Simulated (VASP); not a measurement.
Calculation: PBEsol GGA, VASP's PBE PAW potentials (set 64) (plane waves; VASP).

VASP ran on this input.

INCAR:
```
SYSTEM = SnS2
PREC = Accurate
ENCUT = 480
EDIFF = 1E-7
NELM = 100
ALGO = Normal
LREAL = .FALSE.
LASPH = .TRUE.
ISMEAR = 0
SIGMA = 0.05
GGA = PS
LMAXMIX = 4
LWAVE = .FALSE.
LCHARG = .FALSE.
ISIF = 3
IBRION = 2
NSW = 40
EDIFFG = -0.01
PSTRESS = 20
```

**KPOINTS**
```
Automatic mesh
0
Gamma
6 6 4
0 0 0
```

File POSCAR:
```
SnS2
1
    1.8267818885    -3.1640793221    -0.0000000000
    1.8267818885     3.1640793221     0.0000000000
    0.0000000000    -0.0000000000     6.0174658960
Sn S
1 2
Direct
  0.0000000000   0.0000000000   0.0000000000
  0.3333330000   0.6666670000   0.2449533768
  0.6666670000   0.3333330000   0.7550466232
```

POTCAR, in this order: Sn_d S (PBE.64 set). Program: vasp_std.

The resulting files:

### OUTCAR
```
 ion  position               nearest neighbor table
   1  0.000  0.000  0.000-   2 2.57   3 2.57   3 2.57   2 2.57   3 2.57   2 2.57
   2  0.333  0.667  0.245-   1 2.57   1 2.57   1 2.57
   3  0.667  0.333  0.755-   1 2.57   1 2.57   1 2.57
  LATTYP: Found a hexagonal cell.
 ALAT       =     3.6535640168
 C/A-ratio  =     1.6470125796
 Subroutine PRICEL returns:
 Original cell was already a primitive cell.
 Subroutine GETGRP returns: Found 12 space group operations
The static configuration has the point symmetry D_3d.
The dynamic configuration has the point symmetry D_3d.
 Subroutine INISYM returns: Found 12 space group operations
 Subroutine IBZKPT returns following result:
 Found     24 irreducible k-points:

 Following reciprocal coordinates:
            Coordinates               Weight
  0.000000  0.000000  0.000000      1.000000
  0.166667  0.000000  0.000000      6.000000
  0.333333  0.000000  0.000000      6.000000
  0.500000  0.000000  0.000000      3.000000
  0.166667  0.166667  0.000000      6.000000
  0.333333  0.166667  0.000000     12.000000
  0.333333  0.333333  0.000000      2.000000
  0.000000  0.000000  0.250000      2.000000
  0.166667  0.000000  0.250000      6.000000
  0.000000  0.166667  0.250000      6.000000
  0.333333  0.000000  0.250000      6.000000
  0.000000  0.333333  0.250000      6.000000
  0.500000  0.000000  0.250000      6.000000
  0.166667  0.166667  0.250000     12.000000
  0.333333  0.166667  0.250000     12.000000
 -0.166667  0.500000  0.250000     12.000000
  0.333333  0.333333  0.250000      4.000000
  0.000000  0.000000  0.500000      1.000000
  0.166667  0.000000  0.500000      6.000000
  0.333333  0.000000  0.500000      6.000000
  0.500000  0.000000  0.500000      3.000000
  0.166667  0.166667  0.500000      6.000000
  0.333333  0.166667  0.500000     12.000000
  0.333333  0.333333  0.500000      2.000000
   k-points           NKPTS =     24   k-points in BZ     NKDIM =     24   number of bands    NBANDS=     17
   number of dos      NEDOS =    301   number of ions     NIONS =      3
   total plane-waves  NPLWV =  37632
   dimension x,y,z NGX =    28 NGY =   28 NGZ =   48
   dimension x,y,z NGXF=    56 NGYF=   56 NGZF=   96
   ions per type =               1   2
   PREC   = accura    normal or accurate (medium, high low for compatibility)
   ISTART =      0    job   : 0-new  1-cont  2-samecut
   ICHARG =      2    charge: 1-file 2-atom 10-const
   ISPIN  =      1    spin polarized calculation?
   LNONCOLLINEAR =      F non collinear calculations
   LSORBIT =      F    spin-orbit coupling
   INIWAV =      1    electr: 0-lowe 1-rand  2-diag
   ENCUT  =  480.0 eV  35.28 Ry    5.94 a.u.   6.53  6.53 10.75*2*pi/ulx,y,z
   NELM   =    100;   NELMIN=  2; NELMDL= -5     # of ELM steps
   EDIFF  = 0.1E-06   stopping-criterion for ELM
   LREAL  =      F    real-space projection
   NLSPLINE    = F    spline interpolate recip. space projectors
   LMAXMIX     =    4 max onsite mixed and CHGCAR
   VOSKOWN=      0    Vosko Wilk Nusair interpolation
   EDIFFG = -.1E-01   stopping-criterion for IOM
   NSW    =     40    number of steps for IOM
   NBLOCK =      1;   KBLOCK =     40    inner block; outer block
   IBRION =      2    ionic relax: 0-MD 1-quasi-New 2-CG
   NFREE  =      1    steps in history (QN), initial steepest desc. (CG)
   ISIF   =      3    stress and relaxation
   ISYM   =      2    0-nonsym 1-usesym 2-fastsym
   TEIN   =    0.0    initial temperature
   TEBEG  =    0.0;   TEEND  =   0.0 temperature during run
   SMASS  =  -3.00    Nose mass-parameter (am)
   PSTRESS=   20.0 pullay stress
   NELECT =      26.0000    total number of electrons
   EFERMI =   0.00;   METHOD = LEGACY
...
```

OSZICAR:
```
...
DAV:   1    -0.142481524874E+02   -0.54094E-02   -0.35051E-01   871   0.534E+00    0.458E-01
DAV:   2    -0.142447594112E+02    0.33931E-02   -0.23418E-02   953   0.176E+00    0.247E-01
DAV:   3    -0.142432774868E+02    0.14819E-02   -0.27446E-03  1049   0.747E-01    0.120E-01
DAV:   4    -0.142430480922E+02    0.22939E-03   -0.58056E-04  1191   0.299E-01    0.424E-02
DAV:   5    -0.142430398368E+02    0.82554E-05   -0.68737E-05  1251   0.794E-02    0.217E-02
DAV:   6    -0.142430399415E+02   -0.10472E-06   -0.76286E-06  1129   0.279E-02    0.311E-03
DAV:   7    -0.142430402803E+02   -0.33876E-06   -0.11228E-06  1017   0.116E-02    0.265E-03
DAV:   8    -0.142430403915E+02   -0.11120E-06   -0.51637E-08   558   0.241E-03    0.115E-03
DAV:   9    -0.142430404295E+02   -0.38076E-07   -0.44611E-08   490   0.257E-03
   7 F= -.13424536E+02 E0= -.13424536E+02  d E =-.327067E-02
       N       E                     dE             d eps       ncg     rms          rms(c)
DAV:   1    -0.142887707331E+02   -0.45730E-01   -0.31815E+00   880   0.159E+01    0.139E+00
DAV:   2    -0.142571428197E+02    0.31628E-01   -0.21328E-01   945   0.498E+00    0.739E-01
DAV:   3    -0.142435636766E+02    0.13579E-01   -0.25683E-02  1098   0.215E+00    0.352E-01
DAV:   4    -0.142416432808E+02    0.19204E-02   -0.47503E-03  1166   0.856E-01    0.142E-01
DAV:   5    -0.142415581074E+02    0.85173E-04   -0.48513E-04  1200   0.215E-01    0.830E-02
DAV:   6    -0.142415382336E+02    0.19874E-04   -0.80715E-05  1195   0.104E-01    0.941E-03
DAV:   7    -0.142415398127E+02   -0.15791E-05   -0.13160E-05   994   0.324E-02    0.869E-03
DAV:   8    -0.142415401972E+02   -0.38456E-06   -0.58543E-07  1037   0.102E-02    0.450E-03
DAV:   9    -0.142415405445E+02   -0.34731E-06   -0.41549E-07   755   0.545E-03    0.422E-04
DAV:  10    -0.142415405223E+02    0.22186E-07   -0.31913E-08   516   0.197E-03
   8 F= -.13432051E+02 E0= -.13432051E+02  d E =-.107861E-01
       N       E                     dE             d eps       ncg     rms          rms(c)
DAV:   1    -0.144257101084E+02   -0.18417E+00   -0.12997E+01   904   0.319E+01    0.293E+00
DAV:   2    -0.142891470137E+02    0.13656E+00   -0.86466E-01   963   0.100E+01    0.151E+00
DAV:   3    -0.142336710565E+02    0.55476E-01   -0.11117E-01  1051   0.420E+00    0.703E-01
DAV:   4    -0.142264260081E+02    0.72450E-02   -0.17922E-02  1140   0.147E+00    0.339E-01
DAV:   5    -0.142260783595E+02    0.34765E-03   -0.14168E-03  1161   0.366E-01    0.225E-01
DAV:   6    -0.142259003259E+02    0.17803E-03   -0.34991E-04  1125   0.281E-01    0.279E-02
DAV:   7    -0.142259059463E+02   -0.56204E-05   -0.68435E-05  1016   0.718E-02    0.152E-02
DAV:   8    -0.142259065544E+02   -0.60805E-06   -0.25426E-06  1116   0.192E-02    0.824E-03
DAV:   9    -0.142259073439E+02   -0.78952E-06   -0.10880E-06   889   0.846E-03    0.770E-04
DAV:  10    -0.142259073260E+02    0.17853E-07   -0.82630E-08   679   0.310E-03
   9 F= -.13434880E+02 E0= -.13434880E+02  d E =-.136147E-01
       N       E                     dE             d eps       ncg     rms          rms(c)
DAV:   1    -0.142585670716E+02   -0.32660E-01   -0.17212E+00   871   0.124E+01    0.105E+00
DAV:   2    -0.142424801964E+02    0.16087E-01   -0.11534E-01  1034   0.379E+00    0.580E-01
DAV:   3    -0.142351314938E+02    0.73487E-02   -0.11603E-02  1038   0.149E+00    0.290E-01
DAV:   4    -0.142337294203E+02    0.14021E-02   -0.30746E-03  1183   0.720E-01    0.792E-02
DAV:   5    -0.142336719633E+02    0.57457E-04   -0.36825E-04  1269   0.188E-01    0.347E-02
DAV:   6    -0.142336665290E+02    0.54342E-05   -0.27264E-05  1009   0.505E-02    0.790E-03
DAV:   7    -0.142336661933E+02    0.33576E-06   -0.41755E-06  1077   0.294E-02    0.420E-03
DAV:   8    -0.142336662148E+02   -0.21537E-07   -0.32125E-07   731   0.600E-03
  10 F= -.13435943E+02 E0= -.13435943E+02  d E =-.146783E-01
       N       E                     dE             d eps       ncg     rms          rms(c)
DAV:   1    -0.142333188025E+02    0.34739E-03   -0.90448E-03   872   0.883E-01    0.749E-02
DAV:   2    -0.142332305157E+02    0.88287E-04   -0.60307E-04   967   0.295E-01    0.414E-02
DAV:   3    -0.142331917372E+02    0.38778E-04   -0.71352E-05  1055   0.124E-01    0.198E-02
DAV:   4    -0.142331862944E+02    0.54428E-05   -0.14875E-05  1181   0.491E-02    0.646E-03
DAV:   5    -0.142331863734E+02   -0.78939E-07   -0.18713E-06  1246   0.132E-02    0.312E-03
DAV:   6    -0.142331865537E+02   -0.18032E-06   -0.15400E-07   496   0.436E-03    0.576E-04
DAV:   7    -0.142331866019E+02   -0.48199E-07   -0.47878E-08   433   0.256E-03
  11 F= -.13435949E+02 E0= -.13435949E+02  d E =-.146838E-01
       N       E                     dE             d eps       ncg     rms          rms(c)
DAV:   1    -0.142387554139E+02   -0.55689E-02   -0.84598E-02  1023   0.413E+00    0.272E-01
DAV:   2    -0.142370055872E+02    0.17498E-02   -0.41052E-03  1056   0.105E+00    0.136E-01
DAV:   3    -0.142364986930E+02    0.50689E-03   -0.14708E-03  1070   0.635E-01    0.336E-02
DAV:   4    -0.142364870302E+02    0.11663E-04   -0.78086E-05   936   0.848E-02    0.189E-02
DAV:   5    -0.142364782822E+02    0.87479E-05   -0.55553E-06  1260   0.291E-02    0.525E-03
DAV:   6    -0.142364771731E+02    0.11091E-05   -0.78694E-07   948   0.112E-02    0.124E-03
DAV:   7    -0.142364770503E+02    0.12280E-06   -0.36195E-08   483   0.200E-03    0.509E-04
DAV:   8    -0.142364770438E+02    0.65047E-08   -0.17421E-08   437   0.174E-03
  12 F= -.13436283E+02 E0= -.13436283E+02  d E =-.334069E-03
       N       E                     dE             d eps       ncg     rms          rms(c)
DAV:   1    -0.142387626056E+02   -0.22856E-02   -0.24346E-02  1024   0.221E+00    0.146E-01
DAV:   2    -0.142382602706E+02    0.50234E-03   -0.11825E-03  1064   0.561E-01    0.728E-02
DAV:   3    -0.142381146333E+02    0.14564E-03   -0.42272E-04  1069   0.340E-01    0.180E-02
DAV:   4    -0.142381103672E+02    0.42661E-05   -0.22390E-05   928   0.454E-02    0.102E-02
DAV:   5    -0.142381070542E+02    0.33130E-05   -0.16052E-06  1262   0.157E-02    0.282E-03
DAV:   6    -0.142381065263E+02    0.52799E-06   -0.21807E-07   677   0.600E-03    0.666E-04
DAV:   7    -0.142381064585E+02    0.67744E-07   -0.17193E-08   429   0.146E-03
  13 F= -.13436322E+02 E0= -.13436322E+02  d E =-.373541E-03
       N       E                     dE             d eps       ncg     rms          rms(c)
DAV:   1    -0.142374898931E+02    0.61663E-03   -0.16667E-02  1012   0.140E+00    0.101E-01
DAV:   2    -0.142373822005E+02    0.10769E-03   -0.10284E-03  1112   0.390E-01    0.512E-02
DAV:   3    -0.142373319356E+02    0.50265E-04   -0.96225E-05  1074   0.146E-01    0.165E-02
DAV:   4    -0.142373264343E+02    0.55012E-05   -0.12046E-05  1253   0.449E-02    0.525E-03
DAV:   5    -0.142373263560E+02    0.78344E-07   -0.11442E-06  1219   0.131E-02    0.207E-03
DAV:   6    -0.142373267164E+02   -0.36045E-06   -0.19331E-07   565   0.512E-03    0.490E-04
DAV:   7    -0.142373267680E+02   -0.51539E-07   -0.28478E-08   448   0.187E-03
  14 F= -.13436348E+02 E0= -.13436348E+02  d E =-.261494E-04
       N       E                     dE             d eps       ncg     rms          rms(c)
DAV:   1    -0.142377183094E+02   -0.39159E-03   -0.28639E-03  1018   0.581E-01    0.414E-02
DAV:   2    -0.142376998311E+02    0.18478E-04   -0.17474E-04  1103   0.162E-01    0.214E-02
DAV:   3    -0.142376908030E+02    0.90281E-05   -0.16572E-05  1085   0.607E-02    0.687E-03
DAV:   4    -0.142376891774E+02    0.16256E-05   -0.20759E-06  1246   0.187E-02    0.218E-03
DAV:   5    -0.142376886642E+02    0.51314E-06   -0.12521E-07   527   0.541E-03    0.829E-04
DAV:   6    -0.142376884693E+02    0.19499E-06   -0.10763E-07   479   0.360E-03    0.295E-04
DAV:   7    -0.142376884723E+02   -0.30122E-08   -0.18025E-08   429   0.166E-03
  15 F= -.13436376E+02 E0= -.13436376E+02  d E =-.539984E-04
```

File OUTCAR:
```
------------------------ aborting loop because EDIFF is reached ----------------------------------------
  FORCE on cell =-STRESS in cart. coord.  units (eV):
  Direction    XX          YY          ZZ          XY          YZ          ZX
  --------------------------------------------------------------------------------------
  Total        0.7998583      0.7998586      0.7962812      0.0000000     -0.0000000      0.0000000
  in kB       19.9637121     19.9637172     19.8744298      0.0000000     -0.0000000      0.0000000
  external PRESSURE =      -0.0660470 kB  Pullay stress =      20.0000000 kB
  volume of cell :       64.19
      direct lattice vectors                 reciprocal lattice vectors
     1.814708304 -3.143167388 -0.000000000     0.275526375 -0.159075206  0.000000000
     1.814708304  3.143167388  0.000000000     0.275526375  0.159075206 -0.000000000
     0.000000000  0.000000000  5.627014503    -0.000000000 -0.000000000  0.177714132
  FREE ENERGIE OF THE ION-ELECTRON SYSTEM (eV)
  ---------------------------------------------------
  free  energy   TOTEN  =       -14.2376884723 eV

  energy  without entropy=      -14.2376884723  energy(sigma->0) =      -14.23768847
  enthalpy is  TOTEN    =       -13.4363762265 eV   P V=        0.8013122458

 reached required accuracy - stopping structural energy minimisation
```
(Selected blocks of OUTCAR.)

**CONTCAR**
```
SnS2
   1.00000000000000
     1.8147083042350072   -3.1431673876725701   -0.0000000000000000
     1.8147083042350072    3.1431673876725701    0.0000000000000001
     0.0000000000000000    0.0000000000000001    5.6270145026719911
  Sn              S
     1     2
Direct
     0.0000000000000000    0.0000000000000000    0.0000000000000000
     0.3333330000000032    0.6666669999999968    0.2617370835304154
     0.6666669999999968    0.3333330000000032    0.7382629164695846
```

**OUTCAR**
```
 val. band max:        5.5360891230   @ k =   0.0000   0.0000   0.0000

 cond. band min:       6.7105086966   @ k =   0.5000   0.0000   0.2500


 Fermi energy:         5.7802176557

 k-point     1 :       0.0000    0.0000    0.0000
  band No.  band energies     occupation
      1     -15.5663      2.00000
      2     -15.5663      2.00000
      3     -15.5215      2.00000
      4     -15.4905      2.00000
      5     -15.4905      2.00000
      6      -8.7067      2.00000
      7      -6.4255      2.00000
      8      -0.6966      2.00000
      9       4.6626      2.00000
     10       4.6626      2.00000
     11       4.8662      2.00000
     12       4.8662      2.00000
     13       5.5361      2.00000
     14       7.1972      0.00000
     15       8.8139      0.00000
     16      10.7447      0.00000
     17      10.7447      0.00000

 k-point     2 :       0.1667    0.0000    0.0000
  band No.  band energies     occupation
      1     -15.5853      2.00000
      2     -15.5503      2.00000
      3     -15.5100      2.00000
      4     -15.4993      2.00000
      5     -15.4882      2.00000
      6      -8.3881      2.00000
      7      -6.2162      2.00000
      8      -0.5784      2.00000
      9       2.6397      2.00000
     10       3.8094      2.00000
     11       3.8210      2.00000
     12       5.2005      2.00000
     13       5.4592      2.00000
     14       8.2349      0.00000
     15       9.6909      0.00000
     16      10.7101      0.00000
     17      11.1696      0.00000

 k-point     3 :       0.3333    0.0000    0.0000
  band No.  band energies     occupation
      1     -15.6295      2.00000
      2     -15.5329      2.00000
      3     -15.5242      2.00000
      4     -15.4736      2.00000
      5     -15.4688      2.00000
      6      -7.5119      2.00000
      7      -5.8610      2.00000
      8      -0.9701      2.00000
      9       1.1804      2.00000
     10       2.3622      2.00000
     11       2.9541      2.00000
...
```

Energy and stress use the plane-wave basis of the starting cell. Without a dispersion term in the relaxation, distances and binding between the weakly bound layers, chains or molecules are unreliable, and so is what depends on them. Unless said otherwise, spin-orbit coupling is left out, though it shifts the bands of the heavy elements here.

The compound is SnS2 in the 1T layered structure. This run relaxes it under an external pressure of 2 GPa. Symmetry was kept, so distortions that lower it aren't found.
